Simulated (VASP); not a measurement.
**Janus WSSe monolayer and its bilayer**

What are the lattice, gap and band positions of Janus WSSe monolayer, and what does a second sheet change?

Calculated with VASP 6.6.1; PBE with D3(BJ), no spin polarisation; plane waves and PAW (W, S, Se), in the first sound run; inputs show where later runs differ.

## Step 1: The structure

The cell holds 3 atoms: 1 W, 1 S and 1 Se. Cell: a = 3.250 Å, b = 3.250 Å, c = 22.000 Å, α = 90.0°, β = 90.0°, γ = 120.0°. Vacuum lies along c.

Structure file:

```xyz
3
Lattice="3.2500 0.0000 0.0000 -1.6250 2.8146 0.0000 0.0000 0.0000 22.0000" Properties=species:S:1:pos:R:3
W     0.0000    1.8764   11.0000
S     1.6250    0.9382    9.3800
Se    1.6250    0.9382   12.6200
```

## Step 2: Relaxing the monolayer

The sheet's cell relaxes in its plane with the atoms, while the vacuum is kept.

INCAR

```
SYSTEM = WSeS
PREC = Normal
ENCUT = 350
EDIFF = 1E-06
NELM = 120
ISMEAR = 0
SIGMA = 0.03
LREAL = .FALSE.
ALGO = Normal
GGA = PE
IVDW = 12
NBANDS = 15
LASPH = .TRUE.
LORBIT = 11
LWAVE = .FALSE.
LCHARG = .FALSE.
KPAR = 4
IBRION = 2
NSW = 50
ISIF = 3
EDIFFG = -0.015
POTIM = 0.4
IDIPOL = 3
LDIPOL = .TRUE.
DIPOL = 0.5 0.5 0.5
LATTICE_CONSTRAINTS = .TRUE. .TRUE. .FALSE.
```

POSCAR

```
WSeS
1.0
    3.2500000000      0.0000000000      0.0000000000
   -1.6250000000      2.8145825623      0.0000000000
    0.0000000000      0.0000000000     22.0000000000
W S Se
1 1 1
Direct
    0.3333333333      0.6666666667      0.5000000000
    0.6666666667      0.3333333333      0.4263636364
    0.6666666667      0.3333333333      0.5736363636
```

KPOINTS

```
Automatic mesh
0
Gamma
12 12 1
0 0 0
```

PAW data sets: W, S and Se (PBE family, release 64).

Started as:

```bash
$ mpirun -np 4 vasp_std
```

The program printed:

```text
[banner, memory and clock lines left out]
running    4 mpi-ranks, on    1 nodes
 distrk:  each k-point on    1 cores,    4 groups
 distr:  one band on    1 cores,    1 groups

 POSCAR found type information on POSCAR W S Se
 POSCAR found :  3 types and       3 ions
 LDA part: xc-table for (Slater+PW92), standard interpolation
 POSCAR, INCAR and KPOINTS ok, starting setup
 FFT: planning ... GRIDC
 FFT: planning ... GRID_SOFT
 FFT: planning ... GRID
 WAVECAR not read
 entering main loop
       N       E                     dE             d eps       ncg     rms          rms(c)
DAV:   1     0.109276490413E+03    0.10928E+03   -0.49721E+03   570   0.646E+02
DAV:   2    -0.112847198676E+02   -0.12056E+03   -0.11172E+03   925   0.153E+02
DAV:   3    -0.236080838287E+02   -0.12323E+02   -0.12210E+02   815   0.602E+01
DAV:   4    -0.238186016878E+02   -0.21052E+00   -0.20992E+00   696   0.975E+00
DAV:   5    -0.238238599031E+02   -0.52582E-02   -0.52566E-02   817   0.142E+00    0.246E+01
DAV:   6    -0.227750146864E+02    0.10488E+01   -0.29733E+00   875   0.129E+01    0.102E+01
DAV:   7    -0.226527375699E+02    0.12228E+00   -0.13053E+00   724   0.892E+00    0.581E+00
DAV:   8    -0.225482873527E+02    0.10445E+00   -0.18485E-01   766   0.397E+00    0.499E-01
DAV:   9    -0.225482543477E+02    0.33005E-04   -0.35006E-02   766   0.128E+00    0.344E-01
DAV:  10    -0.225470806263E+02    0.11737E-02   -0.30189E-03   787   0.370E-01    0.159E-01
DAV:  11    -0.225468214977E+02    0.25913E-03   -0.31628E-04   795   0.112E-01    0.108E-01
DAV:  12    -0.225465594109E+02    0.26209E-03   -0.22293E-04   773   0.769E-02    0.308E-02
DAV:  13    -0.225465807385E+02   -0.21328E-04   -0.47158E-05   766   0.362E-02    0.251E-02
DAV:  14    -0.225467475738E+02   -0.16684E-03   -0.47362E-05   640   0.331E-02    0.925E-03
DAV:  15    -0.225468936329E+02   -0.14606E-03   -0.26931E-05   661   0.246E-02    0.703E-03
DAV:  16    -0.225470047964E+02   -0.11116E-03   -0.63521E-06   724   0.128E-02    0.420E-03
DAV:  17    -0.225470552639E+02   -0.50468E-04   -0.19867E-06   700   0.738E-03    0.165E-03
DAV:  18    -0.225470908636E+02   -0.35600E-04   -0.84560E-07   655   0.392E-03    0.240E-03
DAV:  19    -0.225471039494E+02   -0.13086E-04   -0.20264E-07   621   0.216E-03    0.110E-03
DAV:  20    -0.225471089841E+02   -0.50347E-05   -0.14190E-07   600   0.178E-03    0.720E-04
DAV:  21    -0.225471104020E+02   -0.14179E-05   -0.34155E-08   593   0.969E-04    0.464E-04
DAV:  22    -0.225471106783E+02   -0.27624E-06   -0.11153E-08   551   0.403E-04
   1 F= -.23504053E+02 E0= -.23504053E+02  d E =-.235041E+02
 curvature:   0.00 expect dE= 0.000E+00 dE for cont linesearch  0.000E+00
 trial: gam= 0.00000 g(F)=  0.413E+00 g(S)=  0.164E-01 ort = 0.000E+00 (trialstep = 0.100E+01)
 search vector abs. value=  0.429E+00
 bond charge predicted
       N       E                     dE             d eps       ncg     rms          rms(c)
DAV:   1    -0.225588105377E+02   -0.11700E-01   -0.35008E+01   570   0.329E+01    0.305E+00
DAV:   2    -0.225993688808E+02   -0.40558E-01   -0.73637E-01   794   0.584E+00    0.122E+00
DAV:   3    -0.225896337990E+02    0.97351E-02   -0.24123E-02   766   0.107E+00    0.488E-01
DAV:   4    -0.225866830302E+02    0.29508E-02   -0.53261E-03   759   0.456E-01    0.241E-01
DAV:   5    -0.225863498424E+02    0.33319E-03   -0.21030E-03   787   0.328E-01    0.143E-01
DAV:   6    -0.225862820760E+02    0.67766E-04   -0.24654E-04   766   0.123E-01    0.525E-02
DAV:   7    -0.225862770746E+02    0.50014E-05   -0.39767E-05   787   0.523E-02    0.180E-02
DAV:   8    -0.225862771744E+02   -0.99727E-07   -0.16757E-05   773   0.307E-02    0.122E-02
DAV:   9    -0.225862790717E+02   -0.18974E-05   -0.13207E-06   625   0.793E-03    0.817E-03
DAV:  10    -0.225862855193E+02   -0.64476E-05   -0.21745E-06   731   0.779E-03    0.365E-03
DAV:  11    -0.225862873425E+02   -0.18231E-05   -0.21670E-07   586   0.321E-03    0.139E-03
DAV:  12    -0.225862950992E+02   -0.77567E-05   -0.12201E-06   612   0.429E-03    0.235E-03
DAV:  13    -0.225862975048E+02   -0.24056E-05   -0.15568E-07   642   0.195E-03    0.134E-03
DAV:  14    -0.225862995073E+02   -0.20025E-05   -0.10160E-07   558   0.130E-03    0.862E-04
DAV:  15    -0.225863008655E+02   -0.13581E-05   -0.38184E-08   607   0.815E-04    0.510E-04
DAV:  16    -0.225863023872E+02   -0.15217E-05   -0.47463E-08   586   0.890E-04    0.506E-04
DAV:  17    -0.225863027463E+02   -0.35911E-06   -0.92119E-09   642   0.466E-04
   2 F= -.23562995E+02 E0= -.23562995E+02  d E =-.589411E-01
[...]
3 F= -.23629869E+02 E0= -.23629869E+02  d E =-.125816E+00
[...]
4 F= -.23631529E+02 E0= -.23631529E+02  d E =-.165986E-02
[...]
5 F= -.23631571E+02 E0= -.23631571E+02  d E =-.170183E-02
[...]
6 F= -.23632262E+02 E0= -.23632262E+02  d E =-.691051E-03
[...]
7 F= -.23632331E+02 E0= -.23632331E+02  d E =-.759811E-03
[...]
8 F= -.23632351E+02 E0= -.23632351E+02  d E =-.199667E-04
 trial-energy change:   -0.000020  1 .order   -0.000022   -0.000114    0.000069
 step:   0.6017(harm=  0.6017)  dis= 0.00089  next Energy=   -23.632366 (dE=-0.354E-04)
 bond charge predicted
       N       E                     dE             d eps       ncg     rms          rms(c)
DAV:   1    -0.226560893282E+02    0.43236E-04   -0.12370E-03   570   0.197E-01    0.123E-02
DAV:   2    -0.226560914575E+02   -0.21293E-05   -0.24469E-05   787   0.335E-02    0.667E-03
DAV:   3    -0.226560914194E+02    0.38093E-07   -0.49278E-07   586   0.473E-03
   9 F= -.23632365E+02 E0= -.23632365E+02  d E =-.341101E-04
 curvature:  -0.32 expect dE=-0.608E-06 dE for cont linesearch -0.155E-07
 trial: gam= 0.04884 g(F)=  0.150E-06 g(S)=  0.173E-05 ort =-0.246E-05 (trialstep = 0.894E+00)
 search vector abs. value=  0.194E-05
 reached required accuracy - stopping structural energy minimisation
```

Run time: 25 s. Hardware: 4 MPI ranks of Intel Xeon 6975P-C (Granite Rapids), shared host; peak memory 0.84 GiB.

Lines that name or quote the potential files are left out of all logs, and their timing lines are given in words.

From OUTCAR (step 2):

```text
ion  position               nearest neighbor table
   1  0.333  0.667  0.500-   2 2.48   3 2.48   2 2.48   3 2.48   2 2.48   3 2.48
   2  0.667  0.333  0.426-   1 2.48   1 2.48   1 2.48
   3  0.667  0.333  0.574-   1 2.48   1 2.48   1 2.48

  LATTYP: Found a hexagonal cell.
 ALAT       =     3.2500000000
 C/A-ratio  =     6.7692307692

 Subroutine GETGRP returns: Found  6 space group operations
 (whereof  6 operations were pure point group operations)

The static configuration has the point symmetry C_3v.

 Found     19 irreducible k-points:

   k-points           NKPTS =     19   k-points in BZ     NKDIM =     19   number of bands    NBANDS=     15

   dimension x,y,z NGX =    16 NGY =   16 NGZ =  108
   dimension x,y,z NGXF=    32 NGYF=   32 NGZF=  216

   ENCUT  =  350.0 eV  25.72 Ry    5.07 a.u.   4.96  4.96 33.56*2*pi/ulx,y,z

   NELECT =      18.0000    total number of electrons

 k-points in reciprocal lattice and weights: Automatic mesh
   0.00000000  0.00000000  0.00000000       0.007
   0.08333333 -0.00000000  0.00000000       0.042
   0.16666667 -0.00000000  0.00000000       0.042
   0.25000000 -0.00000000  0.00000000       0.042
   0.33333333 -0.00000000  0.00000000       0.042
   0.41666667 -0.00000000  0.00000000       0.042
   0.50000000 -0.00000000  0.00000000       0.021
   0.08333333  0.08333333  0.00000000       0.042
   0.16666667  0.08333333  0.00000000       0.083
[...]
0.33333333  0.25000000  0.00000000       0.083
   0.33333333  0.33333333  0.00000000       0.014

 Edisp (eV)   -0.97622

 dipolmoment           0.000000      0.000000     -0.035583 electrons x Angstroem

 average (electrostatic) potential at core
       1 -47.9713       2 -93.7198       3 -60.5283

 E-fermi :  -2.0998

 k-point     1 :       0.0000    0.0000    0.0000
  band No.  band energies     occupation
    ...
      5      -4.9319      2.00000
      6      -4.6007      2.00000
      7      -3.4883      2.00000
      8      -3.4883      2.00000
      9      -2.4609      2.00000
     10       0.7085      0.00000
     11       0.7085      0.00000
     12       0.9614      0.00000
     13       0.9614      0.00000
     14       2.1363      0.00000
    ...

 k-point     2 :       0.0833   -0.0000    0.0000
  band No.  band energies     occupation
    ...
      5      -4.8479      2.00000
      6      -4.7352      2.00000
      7      -3.6433      2.00000
      8      -3.5263      2.00000
      9      -2.4934      2.00000
     10       0.5031      0.00000
     11       0.5923      0.00000
     12       0.7540      0.00000
     13       0.9843      0.00000
     14       2.3660      0.00000
    ...

 k-point     3 :       0.1667   -0.0000    0.0000
  band No.  band energies     occupation
    ...
      5      -5.2460      2.00000
      6      -4.6988      2.00000
      7      -3.9115      2.00000
      8      -3.7117      2.00000
      9      -2.7037      2.00000
     10      -0.0895      0.00000
     11       0.5054      0.00000
     12       0.5367      0.00000
     13       1.3908      0.00000
     14       2.8043      0.00000
    ...

 Edisp (eV)   -0.97627

  Total      -0.00820    -0.00820    -0.06394     0.00000     0.00000     0.00000
  in kB      -0.06672    -0.06672    -0.52013     0.00000     0.00000     0.00000
  external pressure =       -0.22 kB  Pullay stress =        0.00 kB

  energy-cutoff  :      350.00
  volume of cell :      196.96
      direct lattice vectors                 reciprocal lattice vectors
     3.215202730 -0.000000000  0.000000000     0.311022378  0.179568854  0.000000000
    -1.607601365  2.784447242  0.000000000     0.000000000  0.359137708  0.000000000
     0.000000000  0.000000000 22.000000000     0.000000000  0.000000000  0.045454545

 POSITION                                       TOTAL-FORCE (eV/Angst)
 -----------------------------------------------------------------------------------
     -0.00000      1.85630     10.94107        -0.000000      0.000000      0.001400
      1.60760      0.92815      9.39943         0.000000      0.000000     -0.001384
      1.60760      0.92815     12.65949        -0.000000      0.000000     -0.000016
 -----------------------------------------------------------------------------------
    total drift:                                0.000002      0.000003      0.000360

  FREE ENERGIE OF THE ION-ELECTRON SYSTEM (eV)
  ---------------------------------------------------
  free  energy   TOTEN  =       -23.6323647034 eV

  energy  without entropy=      -23.6323647034  energy(sigma->0) =      -23.63236470

 reached required accuracy - stopping structural energy minimisation

 vacuum level on the upper side and lower side of the slab         2.639         3.360

 total charge
# of ion       s       p       d       tot
------------------------------------------
    1        0.552   0.670   4.233   5.454
    2        1.357   2.356   0.000   3.713
    3        1.477   2.358   0.070   3.906
--------------------------------------------------
tot          3.386   5.385   4.303  13.073

[... 3 further parts left out ...]
```

CONTCAR:

```
WSeS
   1.00000000000000
     3.2152027297652510   -0.0000000000000000    0.0000000000000000
    -1.6076013648826255    2.7844472422943372    0.0000000000000000
     0.0000000000000000    0.0000000000000000   22.0000000000000000
  W               S               Se
     1     1     1
Direct
     0.3333333332999970    0.6666666667000030    0.4973215070601583
     0.6666666667000030    0.3333333332999970    0.4272469068339014
     0.6666666667000030    0.3333333332999970    0.5754315861059404
```

This run has no spin polarisation, although W can carry a moment. The gap is read on the k-mesh alone, so it is an upper bound where the band edges lie off the mesh. The data set W keeps the semicore shell frozen, which is cheaper and a little less accurate. The run keeps the 6 symmetry operations of its start, so it cannot find a distortion of lower symmetry.

Step by step:

```csv
step,energy less that of the first step (eV),largest force (eV/Å),pressure (GPa),volume (Å³)
1,0.0000,2.6691,-0.41,201.24
2,-0.0589,2.0405,0.30,197.13
3,-0.1258,0.0901,-0.17,198.85
4,-0.1275,0.1324,0.16,197.01
5,-0.1275,0.1266,0.12,197.26
6,-0.1282,0.0532,0.04,197.05
7,-0.1283,0.0441,-0.01,196.96
8,-0.1283,0.0274,-0.03,196.96
9,-0.1283,0.0014,-0.02,196.96
```

```csv
cell as run,before,after,change
a (Å),3.250,3.215,-1.1 %
b (Å),3.250,3.215,-1.1 %
```

The atoms that moved most (Å, along periodic axes as changes of fractional coordinates times the final cell, across vacuum about the mean position):

| atom | dx | dy | dz | length |
| --- | --- | --- | --- | --- |
| W1 | 0.000 | 0.000 | -0.059 | 0.059 |
| Se3 | 0.000 | 0.000 | 0.039 | 0.039 |
| S2 | 0.000 | 0.000 | 0.019 | 0.019 |

The relaxed structure:

```
W S Se
1.0
     3.21520    0.00000    0.00000
    -1.60760    2.78445    0.00000
     0.00000    0.00000   22.00000
W S Se
1 1 1
Cartesian
  0.0000 1.8563 10.9411
  1.6076 0.9281 9.3994
  1.6076 0.9281 12.6595
```

Numbers from this step:

* electronic cycles: 76
* electrons: 18
* free energy (TOTEN): -23.63 eV
* Fermi energy: -2.100 eV
* metallic: no
* dipole moment: 0, 0, -0.03558 e·Å
* gap on the k-mesh: 1.787 eV
* least direct gap on the k-mesh: 1.822 eV

The run ended after 9 ionic steps, 0.128 eV below its first step, once forces and stress met EDIFFG = -0.015.

VASP counts the dipole in electrons times Å, so a positive number points the physical dipole along −c.

## Step 3: A second relaxation

The plane waves were chosen for the start cell, so the relaxation is repeated from its end.

Changes to INCAR since step 2:

```diff
@@ -18,3 +18,3 @@
 IBRION = 2
-NSW = 50
+NSW = 30
 ISIF = 3
```

POSCAR

```
WSeS
1.0
    3.2152027298      0.0000000000      0.0000000000
   -1.6076013649      2.7844472423      0.0000000000
    0.0000000000      0.0000000000     22.0000000000
W S Se
1 1 1
Direct
    0.3333333333      0.6666666667      0.4973215071
    0.6666666667      0.3333333333      0.4272469068
    0.6666666667      0.3333333333      0.5754315861
```

KPOINTS is that of step 2.

Started as:

```bash
$ mpirun -np 4 vasp_std
```

The program printed:

```text
[... set-up lines as in an earlier step ...]
 entering main loop
       N       E                     dE             d eps       ncg     rms          rms(c)
DAV:   1     0.111922369558E+03    0.11192E+03   -0.50092E+03   570   0.646E+02
DAV:   2    -0.112819860323E+02   -0.12320E+03   -0.11448E+03   918   0.157E+02
DAV:   3    -0.236790355697E+02   -0.12397E+02   -0.12297E+02   787   0.604E+01
DAV:   4    -0.238993042559E+02   -0.22027E+00   -0.21937E+00   724   0.995E+00
DAV:   5    -0.239050553172E+02   -0.57511E-02   -0.57487E-02   797   0.148E+00    0.254E+01
DAV:   6    -0.228710060479E+02    0.10340E+01   -0.28281E+00   904   0.124E+01    0.108E+01
DAV:   7    -0.227422123609E+02    0.12879E+00   -0.11849E+00   752   0.835E+00    0.570E+00
DAV:   8    -0.226581460794E+02    0.84066E-01   -0.18198E-01   724   0.371E+00    0.762E-01
DAV:   9    -0.226563867092E+02    0.17594E-02   -0.30050E-02   787   0.125E+00    0.319E-01
DAV:  10    -0.226545805217E+02    0.18062E-02   -0.57935E-03   787   0.542E-01    0.132E-01
DAV:  11    -0.226544222157E+02    0.15831E-03   -0.55868E-04   787   0.159E-01    0.133E-01
DAV:  12    -0.226543668702E+02    0.55346E-04   -0.11058E-04   759   0.608E-02    0.834E-02
DAV:  13    -0.226542172116E+02    0.14966E-03   -0.25568E-04   759   0.818E-02    0.243E-02
DAV:  14    -0.226543182626E+02   -0.10105E-03   -0.15299E-05   654   0.276E-02    0.182E-02
DAV:  15    -0.226545193140E+02   -0.20105E-03   -0.32478E-05   626   0.282E-02    0.147E-02
DAV:  16    -0.226546876364E+02   -0.16832E-03   -0.22636E-05   696   0.242E-02    0.751E-03
DAV:  17    -0.226547411792E+02   -0.53543E-04   -0.16568E-06   686   0.889E-03    0.569E-03
DAV:  18    -0.226548035605E+02   -0.62381E-04   -0.38278E-06   703   0.868E-03    0.324E-03
DAV:  19    -0.226548125439E+02   -0.89835E-05   -0.19765E-07   642   0.251E-03    0.159E-03
DAV:  20    -0.226548278387E+02   -0.15295E-04   -0.42961E-07   590   0.302E-03    0.766E-04
DAV:  21    -0.226548314731E+02   -0.36344E-05   -0.77563E-08   635   0.139E-03    0.746E-04
DAV:  22    -0.226548327558E+02   -0.12827E-05   -0.20138E-08   565   0.703E-04    0.370E-04
DAV:  23    -0.226548335822E+02   -0.82636E-06   -0.28007E-08   551   0.662E-04
   1 F= -.23631107E+02 E0= -.23631107E+02  d E =-.236311E+02
 curvature:   0.00 expect dE= 0.000E+00 dE for cont linesearch  0.000E+00
 trial: gam= 0.00000 g(F)=  0.132E-06 g(S)=  0.771E-05 ort = 0.000E+00 (trialstep = 0.100E+01)
 search vector abs. value=  0.784E-05
 reached required accuracy - stopping structural energy minimisation
```

The job ended after 8 s (4 MPI ranks; peak memory 0.77 GiB).

OUTCAR, selected parts (step 3):

```text
  LATTYP: Found a hexagonal cell.
 ALAT       =     3.2152027298
 C/A-ratio  =     6.8424923244

The static configuration has the point symmetry C_3v.

 Found     19 irreducible k-points:

   ENCUT  =  350.0 eV  25.72 Ry    5.07 a.u.   4.90  4.90 33.56*2*pi/ulx,y,z

   NELECT =      18.0000    total number of electrons

 dipolmoment           0.000000      0.000000     -0.035607 electrons x Angstroem

 E-fermi :  -2.0994

 k-point     1 :       0.0000    0.0000    0.0000
  band No.  band energies     occupation
    ...
      5      -4.9317      2.00000
      6      -4.6005      2.00000
      7      -3.4880      2.00000
      8      -3.4880      2.00000
      9      -2.4607      2.00000
     10       0.7088      0.00000
     11       0.7088      0.00000
     12       0.9615      0.00000
     13       0.9615      0.00000
     14       2.1437      0.00000
    ...

 k-point     2 :       0.0833    0.0000    0.0000
  band No.  band energies     occupation
    ...
      5      -4.8477      2.00000
      6      -4.7350      2.00000
      7      -3.6431      2.00000
      8      -3.5260      2.00000
      9      -2.4933      2.00000
     10       0.5033      0.00000
     11       0.5926      0.00000
     12       0.7541      0.00000
     13       0.9845      0.00000
     14       2.3745      0.00000
    ...

 Edisp (eV)   -0.97627

  Total      -0.01731    -0.01731    -0.06774     0.00000    -0.00000     0.00000
  in kB      -0.14080    -0.14080    -0.55105     0.00000    -0.00000     0.00000
  external pressure =       -0.28 kB  Pullay stress =        0.00 kB

  energy-cutoff  :      350.00
  volume of cell :      196.96
      direct lattice vectors                 reciprocal lattice vectors
     3.215202730  0.000000000  0.000000000     0.311022378  0.179568854  0.000000000
    -1.607601365  2.784447242  0.000000000     0.000000000  0.359137708  0.000000000
     0.000000000  0.000000000 22.000000000     0.000000000  0.000000000  0.045454545

 POSITION                                       TOTAL-FORCE (eV/Angst)
 -----------------------------------------------------------------------------------
     -0.00000      1.85630     10.94107        -0.000000      0.000000      0.001240
      1.60760      0.92815      9.39943         0.000000      0.000000     -0.001364
      1.60760      0.92815     12.65949        -0.000000      0.000000      0.000125
 -----------------------------------------------------------------------------------
    total drift:                                0.000002      0.000003     -0.000423

  FREE ENERGIE OF THE ION-ELECTRON SYSTEM (eV)
  ---------------------------------------------------
  free  energy   TOTEN  =       -23.6311068662 eV

  energy  without entropy=      -23.6311068662  energy(sigma->0) =      -23.63110687

 vacuum level on the upper side and lower side of the slab         2.547         3.276

 total charge
# of ion       s       p       d       tot
------------------------------------------
    1        0.552   0.670   4.235   5.457
    2        1.357   2.357   0.000   3.713
    3        1.477   2.358   0.070   3.906
--------------------------------------------------
tot          3.385   5.385   4.305  13.076

[... 4 parts as in an earlier step ...]

[... 7 further parts left out ...]
```

Little changed from the start: no atom moved by 0.005 Å and no cell edge by 0.1 %.

This step gave:

* electronic cycles: 23
* Fermi energy: -2.099 eV
* dipole moment: 0, 0, -0.03561 e·Å
* gap on the k-mesh: 1.788 eV

The start already met the threshold, so nothing moved.

(Continued in part 2 of 6.)

[Lines on the potential files, build, host, timing and source positions are cut from VASP's logs without a mark.]

[Logs are printed without paths, hosts, clocks, repeated set-up lines and the standing remarks that a program may print on its own settings, such as how far it seeks lower states.]

[Hosts, paths, dates, database ids (printed as entryN), source tags and the programs' standing remarks are cut or masked in the printed files.]

[Runs that stopped without an error message from VASP are left out.]

[In band tables of VASP the shares of atoms and orbitals are scaled to a sum of 1 inside the atoms' spheres.]
